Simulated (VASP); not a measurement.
# CaMg3 (Pm-3m) in VASP: notebook

Runs on CaMg3. Level: PBEsol. Tasks: single point.

Program: VASP 6.6.1. These are calculated values, not measurements. Logs are shortened: lines on timing, memory, paths and dates and some standing lists are left out, and cuts for length are marked.

**1. The cell of the first run**

Symmetry: Pm-3m, No. 221, cubic system. The conventional cell has a = 4.700 Å, b = 4.700 Å, c = 4.700 Å, α = 90.00°, β = 90.00°, γ = 90.00°. Within 4.4 Å of Ca (site symmetry m-3m) lie 12 Mg at 3.32 Å. Within 4.4 Å of Mg (site symmetry 4/mmm) lie 4 Ca at 3.32 Å and 8 Mg at 3.32 Å.

**2. Single point, PBEsol**

INCAR

```
SYSTEM = CaMg3
  ALGO = Normal
  EDIFF = 1E-7
  ENCUT = 520
  GGA = PS
  ISIF = 2
  ISMEAR = 1
  LASPH = .True.
  LCHARG = .False.
  LREAL = .False.
  LWAVE = .False.
  NBANDS = 16
  NELM = 100
  PREC = Accurate
  SIGMA = 0.05
```

KPOINTS

```
k-points
0
Gamma
  5 5 5
  0 0 0
```

POSCAR

```
CaMg3
1.0
    4.7000554032      0.0000000000      0.0000000000
    0.0000000000      4.7000554032      0.0000000000
    0.0000000000      0.0000000000      4.7000554032
Ca Mg
1 3
Direct
    0.0000000000      0.0000000000      0.0000000000
    0.0000000000      0.5000000000      0.5000000000
    0.5000000000      0.0000000000      0.5000000000
    0.5000000000      0.5000000000      0.0000000000
```

Potentials or basis: VASP PAW PBE potentials, release 64 (Ca_sv, Mg).

Command:

```bash
> cat potpaw_PBE.64/Ca_sv/POTCAR potpaw_PBE.64/Mg/POTCAR > POTCAR
> mpirun -np 1 vasp_std > vasp.out
```

OUTCAR:

```text
SYSTEM = CaMg3
   EDIFF = 1E-7
   ENCUT = 520
   GGA = PS
   ISIF = 2
   ISMEAR = 1
   LASPH = .True.
   LREAL = .False.
   NELM = 100
   PREC = Accurate

 ion  position               nearest neighbor table
   1  0.000  0.000  0.000-   2 3.32   3 3.32   4 3.32   2 3.32   3 3.32   2 3.32   4 3.32   2 3.32
                             3 3.32   4 3.32   3 3.32   4 3.32
   2  0.000  0.500  0.500-   1 3.32   3 3.32   4 3.32   1 3.32   4 3.32   1 3.32   3 3.32   1 3.32
                             3 3.32   4 3.32   4 3.32   3 3.32
   3  0.500  0.000  0.500-   1 3.32   2 3.32   4 3.32   1 3.32   4 3.32   2 3.32   4 3.32   4 3.32
                             1 3.32   2 3.32   1 3.32   2 3.32
   4  0.500  0.500  0.000-   1 3.32   2 3.32   3 3.32   2 3.32   3 3.32   1 3.32   3 3.32   3 3.32
                             1 3.32   2 3.32   2 3.32   1 3.32

  LATTYP: Found a simple cubic cell.
 ALAT       =     4.7000554032

  Lattice vectors:

 A1 = (   4.7000554032,   0.0000000000,   0.0000000000)
 A2 = (   0.0000000000,   4.7000554032,   0.0000000000)
 A3 = (   0.0000000000,   0.0000000000,   4.7000554032)

Analysis of symmetry for initial positions (statically):
=====================================================================
 Subroutine PRICEL returns:
 Original cell was already a primitive cell.

 Routine SETGRP: Setting up the symmetry group for a
 simple cubic supercell.

 Subroutine GETGRP returns: Found 48 space group operations
 (whereof 48 operations were pure point group operations)
 out of a pool of 48 trial point group operations.

The static configuration has the point symmetry O_h .

Analysis of symmetry for dynamics (positions and initial velocities):
=====================================================================
 Subroutine PRICEL returns:
 Original cell was already a primitive cell.

 Routine SETGRP: Setting up the symmetry group for a
 simple cubic supercell.

 Subroutine GETGRP returns: Found 48 space group operations
 (whereof 48 operations were pure point group operations)
 out of a pool of 48 trial point group operations.

The dynamic configuration has the point symmetry O_h .

 Subroutine INISYM returns: Found 48 space group operations
 (whereof 48 operations are pure point group operations),
 and found     1 'primitive' translations

----------------------------------------------------------------------------------------

                                     Primitive cell

  volume of cell :     103.8267

  direct lattice vectors                    reciprocal lattice vectors
     4.700055403  0.000000000  0.000000000     0.212763449  0.000000000  0.000000000
     0.000000000  4.700055403  0.000000000     0.000000000  0.212763449  0.000000000
     0.000000000  0.000000000  4.700055403     0.000000000  0.000000000  0.212763449

  length of vectors
     4.700055403  4.700055403  4.700055403     0.212763449  0.212763449  0.212763449

  position of ions in fractional coordinates (direct lattice)
     0.000000000  0.000000000  0.000000000
     0.000000000  0.500000000  0.500000000
     0.500000000  0.000000000  0.500000000
     0.500000000  0.500000000  0.000000000

  ion indices of the primitive-cell ions
   primitive index   ion index
                 1           1
                 2           2
                 3           3
                 4           4

----------------------------------------------------------------------------------------

 KPOINTS: k-points

Automatic generation of k-mesh.
 Grid dimensions read from file:
 generate k-points for:    5    5    5

 Generating k-lattice:

  Cartesian coordinates                     Fractional coordinates (reciprocal lattice)
     0.042552690  0.000000000  0.000000000     0.200000000  0.000000000  0.000000000
     0.000000000  0.042552690  0.000000000     0.000000000  0.200000000  0.000000000
     0.000000000  0.000000000  0.042552690     0.000000000  0.000000000  0.200000000

  Length of vectors
     0.042552690  0.042552690  0.042552690

  Shift w.r.t. Gamma in fractional coordinates (k-lattice)
     0.000000000  0.000000000  0.000000000

 Subroutine IBZKPT returns following result:
 ===========================================

 Found     10 irreducible k-points:

 Following reciprocal coordinates:
            Coordinates               Weight
  0.000000  0.000000  0.000000      1.000000
  0.200000  0.000000  0.000000      6.000000
  0.400000  0.000000  0.000000      6.000000
  0.200000  0.200000  0.000000     12.000000
  0.400000  0.200000  0.000000     24.000000
  0.400000  0.400000  0.000000     12.000000
  0.200000  0.200000  0.200000      8.000000
  0.400000  0.200000  0.200000     24.000000
  0.400000  0.400000  0.200000     24.000000
  0.400000  0.400000  0.400000      8.000000
   k-points           NKPTS =     10   k-points in BZ     NKDIM =     10   number of bands    NBANDS=     16
   number of dos      NEDOS =    301   number of ions     NIONS =      4
   total plane-waves  NPLWV =  46656
   dimension x,y,z NGX =    36 NGY =   36 NGZ =   36
   dimension x,y,z NGXF=    72 NGYF=   72 NGZF=   72
   ions per type =               1   3
   NGX,Y,Z   is equivalent  to a cutoff of  12.73, 12.73, 12.73 a.u.
   NGXF,Y,Z  is equivalent  to a cutoff of  25.47, 25.47, 25.47 a.u.
 SYSTEM =  CaMg3
   PREC   = accura    normal or accurate (medium, high low for compatibility)
   ISTART =      0    job   : 0-new  1-cont  2-samecut
   ICHARG =      2    charge: 1-file 2-atom 10-const
   ISPIN  =      1    spin polarized calculation?
   LNONCOLLINEAR =      F non collinear calculations
   LSORBIT =      F    spin-orbit coupling
   LASPH  =      T    aspherical Exc in radial PAW
   ENCUT  =  520.0 eV  38.22 Ry    6.18 a.u.   8.74  8.74  8.74*2*pi/ulx,y,z
   NELM   =    100;   NELMIN=  2; NELMDL= -5     # of ELM steps
   EDIFF  = 0.1E-06   stopping-criterion for ELM
   LREAL  =      F    real-space projection
   EDIFFG = 0.1E-05   stopping-criterion for IOM
   NSW    =      0    number of steps for IOM
   IBRION =     -1    ionic relax: 0-MD 1-quasi-New 2-CG
   NFREE  =      0    steps in history (QN), initial steepest desc. (CG)
   ISIF   =      2    stress and relaxation
   ISYM   =      2    0-nonsym 1-usesym 2-fastsym
   POTIM  = 0.5000    time-step for ionic-motion
   TEBEG  =    0.0;   TEEND  =   0.0 temperature during run
   PSTRESS=    0.0 pullay stress
   NELECT =      16.0000    total number of electrons
   NUPDOWN=      -1.0000    fix difference up-down
   EMIN   =  10.00;   EMAX   =-10.00  energy-range for DOS
   EFERMI =   0.00;   METHOD = LEGACY
   ISMEAR =     1;   SIGMA  =   0.05  broadening in eV -4-tet -1-fermi 0-gaus
   EFERMI_NEDOS =   21; number of points for ismear=-14 and -15
   IALGO  =     38    algorithm
   IMIX   =      4    mixing-type and parameters
     AMIX     =   0.40;   BMIX     =  1.00
     AMIX_MAG =   1.60;   BMIX_MAG =  1.00
  volume/ion in A,a.u.               =      25.96       175.16
  Fermi-wavevector in a.u.,A,eV,Ry     =   0.877698  1.658609 10.481303  0.770354
  Thomas-Fermi vector in A             =   1.997683
   LORBIT       =      0    0 simple, 1 ext, 2 COOP (PROOUT), +10 PAW based schemes
   GGA     = PS    functional components
   LHFCALC =     F    Hartree Fock is set to
   AEXX    =    0.0000 exact exchange contribution
   IVDW    =     0    specifies the selected vdW correction
   LEPSILON=     F    determine dielectric tensor
   LRPA    =     F    only Hartree local field effects (RPA)
 non-spin polarized calculation
 Methfessel and Paxton  Order N= 1 SIGMA  =   0.05
  energy-cutoff  :      520.00
  volume of cell :      103.83
 maximum number of plane-waves:      2813
 NGX is ok and might be reduce to    36
   NGX = 17   NGY = 17   NGZ = 17

 number of electron      16.0000003 magnetization

 Free energy of the ion-electron system (eV)
  ---------------------------------------------------
  ext. energy  EPLUGINS =         0.00000000
  ---------------------------------------------------
  free energy    TOTEN  =        -7.44685240 eV

  energy without entropy =       -7.44522798  energy(sigma->0) =       -7.44631093

 E-fermi :   2.5029     XC(G=0):  -8.5057

 val. band max:        2.4490900115   @ k =   0.4000   0.4000   0.4000
 cond. band min:       2.5203120227   @ k =   0.4000   0.2000   0.0000
 fundamental gap:      0.0712220111
 Fermi energy:         2.5029144914

 k-point     1 :       0.0000    0.0000    0.0000
  band No.  band energies     occupation
      1     -38.5252      2.00000
      2     -19.6471      2.00000
      3     -19.6471      2.00000
      4     -19.6471      2.00000
      5      -3.5779      2.00000
      6       2.1009      2.00000
[... 8 lines left out ...]
     15       8.2017      0.00000
     16       8.2017      0.00000

 k-point     2 :       0.2000    0.0000    0.0000
  band No.  band energies     occupation
      1     -38.5251      2.00000
      2     -19.6520      2.00000
      3     -19.6467      2.00000
      4     -19.6467      2.00000
      5      -3.2921      2.00000
      6       0.6283      2.00000
[... 8 lines left out ...]
     15       6.7320      0.00000
     16       8.4419      0.00000

 k-point     3 :       0.4000    0.0000    0.0000
  band No.  band energies     occupation
      1     -38.5249      2.00000
      2     -19.6600      2.00000
      3     -19.6461      2.00000
      4     -19.6461      2.00000
      5      -2.4627      2.00000
      6      -1.0829      2.00000
[... 8 lines left out ...]
     15       6.0737      0.00000
     16       7.6703      0.00000
[... 96 lines left out ...]
 k-point     9 :       0.4000    0.4000    0.2000
  band No.  band energies     occupation
      1     -38.5244      2.00000
      2     -19.6579      2.00000
      3     -19.6578      2.00000
      4     -19.6497      2.00000
      5      -1.1984      2.00000
      6       0.1117      2.00000
[... 8 lines left out ...]
     15       7.0794      0.00000
     16       7.4010      0.00000

 k-point    10 :       0.4000    0.4000    0.4000
  band No.  band energies     occupation
      1     -38.5242      2.00000
      2     -19.6571      2.00000
      3     -19.6569      2.00000
      4     -19.6569      2.00000
      5      -0.4880      2.00000
      6       0.6248      2.00000
[... 8 lines left out ...]
     15       7.4534      0.00000
     16       7.4546      0.00000

------------------------ aborting loop because EDIFF is reached ----------------------------------------

  FORCE on cell =-STRESS in cart. coord.  units (eV):
  Direction    XX          YY          ZZ          XY          YZ          ZX
  --------------------------------------------------------------------------------------
  -------------------------------------------------------------------------------------
  Total        0.4230034      0.4230034      0.4230034      0.0000000      0.0000000      0.0000000
  in kB        6.5274789      6.5274789      6.5274789      0.0000000      0.0000000      0.0000000
  external PRESSURE =       6.5274789 kB  Pullay stress =       0.0000000 kB

 VOLUME and BASIS-vectors are now :
 -----------------------------------------------------------------------------
  energy-cutoff  :      520.00
  volume of cell :      103.83
      direct lattice vectors                 reciprocal lattice vectors
     4.700055403  0.000000000  0.000000000     0.212763449  0.000000000  0.000000000
     0.000000000  4.700055403  0.000000000     0.000000000  0.212763449  0.000000000
     0.000000000  0.000000000  4.700055403     0.000000000  0.000000000  0.212763449

 POSITION                                       TOTAL-FORCE (eV/Angst)
 -----------------------------------------------------------------------------------
      0.00000      0.00000      0.00000         0.000000      0.000000      0.000000
      0.00000      2.35003      2.35003         0.000000      0.000000      0.000000
      2.35003      0.00000      2.35003         0.000000      0.000000      0.000000
      2.35003      2.35003      0.00000         0.000000      0.000000      0.000000
 -----------------------------------------------------------------------------------
    total drift:                               -0.000000     -0.000000     -0.000000

  FREE ENERGIE OF THE ION-ELECTRON SYSTEM (eV)
  ---------------------------------------------------
  free  energy   TOTEN  =        -7.4468523971 eV

  energy  without entropy=       -7.4452279815  energy(sigma->0) =       -7.44631093
```

It took 18 s on 1 thread of AMD EPYC 9R45 (Zen 5), shared host; peak memory 0.17 GiB.

What came out:

```
Free energy            : -7.4469 eV
Pressure               : 0.7 GPa
Band gap on the k mesh : zero (band 8 reaches 2.95 eV, above the bottom of band 9 at 1.94 eV)
```

Caveat: the PAW data sets were made with another functional, which shifts forces and pressure a little.

**3. Single point, PBEsol**

This run uses another cell than the first one, of 26.49 Å³/atom, 1.020 times its volume.

INCAR

```
ALGO = Normal
EDIFF = 1E-7
ENCUT = 520
GGA = PS
ISIF = 2
ISMEAR = 1
LASPH = T
LCHARG = F
LREAL = F
LWAVE = F
NBANDS = 16
NELM = 100
PREC = Accurate
SIGMA = 0.05
```

KPOINTS

```
k-points
0
Gamma
  5 5 5
```

POSCAR

```
CaMg3
1.0
    4.7318134976      0.0000000000      0.0000000000
    0.0000000000      4.7318134976      0.0000000000
    0.0000000000      0.0000000000      4.7318134976
Ca Mg
1 3
Direct
    0.0000000000      0.0000000000      0.0000000000
    0.0000000000      0.5000000000      0.5000000000
    0.5000000000      0.0000000000      0.5000000000
    0.5000000000      0.5000000000      0.0000000000
```

Potentials or basis: VASP PAW PBE potentials, release 64 (Ca_sv, Mg).

Command:

```bash
> cat potpaw_PBE.64/Ca_sv/POTCAR potpaw_PBE.64/Mg/POTCAR > POTCAR
> mpirun -np 1 vasp_std > vasp.out
```

OUTCAR:

```text
EDIFF = 1E-7
   ENCUT = 520
   GGA = PS
   ISIF = 2
   ISMEAR = 1
   LASPH = T
   LREAL = F
   NELM = 100
   PREC = Accurate

 ion  position               nearest neighbor table
   1  0.000  0.000  0.000-   2 3.35   3 3.35   4 3.35   2 3.35   3 3.35   2 3.35   4 3.35   2 3.35
                             3 3.35   4 3.35   3 3.35   4 3.35
   2  0.000  0.500  0.500-   1 3.35   3 3.35   4 3.35   1 3.35   4 3.35   1 3.35   3 3.35   1 3.35
                             3 3.35   4 3.35   4 3.35   3 3.35
   3  0.500  0.000  0.500-   1 3.35   2 3.35   4 3.35   1 3.35   4 3.35   2 3.35   4 3.35   4 3.35
                             1 3.35   2 3.35   1 3.35   2 3.35
   4  0.500  0.500  0.000-   1 3.35   2 3.35   3 3.35   2 3.35   3 3.35   1 3.35   3 3.35   3 3.35
                             1 3.35   2 3.35   2 3.35   1 3.35

  LATTYP: Found a simple cubic cell.
 ALAT       =     4.7318134976

  Lattice vectors:

 A1 = (   4.7318134976,   0.0000000000,   0.0000000000)
 A2 = (   0.0000000000,   4.7318134976,   0.0000000000)
 A3 = (   0.0000000000,   0.0000000000,   4.7318134976)

[... 165 lines left out ...]

 val. band max:        2.3546276798   @ k =   0.4000   0.4000   0.4000
 cond. band min:       2.4335242880   @ k =   0.4000   0.2000   0.0000
 fundamental gap:      0.0788966082
 Fermi energy:         2.4148953691

 k-point     1 :       0.0000    0.0000    0.0000
  band No.  band energies     occupation
      1     -38.6741      2.00000
      2     -19.7909      2.00000
      3     -19.7909      2.00000
      4     -19.7909      2.00000
      5      -3.6062      2.00000
      6       2.0148      2.00000
[... 167 lines left out ...]
      3     -19.7998      2.00000
      4     -19.7998      2.00000
      5      -0.5546      2.00000
      6       0.5405      2.00000
[... 8 lines left out ...]
     15       7.2735      0.00000
     16       7.2739      0.00000

------------------------ aborting loop because EDIFF is reached ----------------------------------------

  FORCE on cell =-STRESS in cart. coord.  units (eV):
  Direction    XX          YY          ZZ          XY          YZ          ZX
  --------------------------------------------------------------------------------------
  -------------------------------------------------------------------------------------
  Total        0.0050103      0.0050103      0.0050103     -0.0000000     -0.0000000      0.0000000
  in kB        0.0757692      0.0757692      0.0757692     -0.0000000     -0.0000000      0.0000000
  external PRESSURE =       0.0757692 kB  Pullay stress =       0.0000000 kB

 VOLUME and BASIS-vectors are now :
 -----------------------------------------------------------------------------
  energy-cutoff  :      520.00
  volume of cell :      105.95
      direct lattice vectors                 reciprocal lattice vectors
     4.731813498  0.000000000  0.000000000     0.211335464  0.000000000  0.000000000
     0.000000000  4.731813498  0.000000000     0.000000000  0.211335464  0.000000000
     0.000000000  0.000000000  4.731813498     0.000000000  0.000000000  0.211335464

 POSITION                                       TOTAL-FORCE (eV/Angst)
 -----------------------------------------------------------------------------------
      0.00000      0.00000      0.00000         0.000000      0.000000      0.000000
      0.00000      2.36591      2.36591         0.000000      0.000000      0.000000
      2.36591      0.00000      2.36591         0.000000      0.000000      0.000000
      2.36591      2.36591      0.00000         0.000000      0.000000      0.000000
 -----------------------------------------------------------------------------------
    total drift:                               -0.000000     -0.000000     -0.000000

  FREE ENERGIE OF THE ION-ELECTRON SYSTEM (eV)
  ---------------------------------------------------
  free  energy   TOTEN  =        -7.4513523474 eV

  energy  without entropy=       -7.4496593914  energy(sigma->0) =       -7.45078803
```

stdout:

```text
POSCAR found type information on POSCAR CaMg
 POSCAR found :  2 types and       4 ions
 scaLAPACK will be used
 -----------------------------------------------------------------------------
|                                                                             |
|                                                                             |
|     You enforced a specific xc type in the INCAR file but a different       |
|     I HOPE YOU KNOW WHAT YOU ARE DOING!                                     |
|                                                                             |
 -----------------------------------------------------------------------------

 LDA part: xc-table for (Slater+PW92), standard interpolation
 POSCAR, INCAR and KPOINTS ok, starting setup
 FFT: planning ... GRIDC
 FFT: planning ... GRID_SOFT
 FFT: planning ... GRID
 WAVECAR not read
 entering main loop
```

Wall time 20 s (1 thread of AMD EPYC 9R45 (Zen 5), shared host); peak memory 0.17 GiB.

What came out:

```
Free energy            : -7.4514 eV
Pressure               : 0.0 GPa
Band gap on the k mesh : zero (band 8 reaches 2.86 eV, above the bottom of band 9 at 1.85 eV)
```

Caveat: the PAW data sets were made with another functional, which shifts forces and pressure a little.

[end of part 1 of 2]
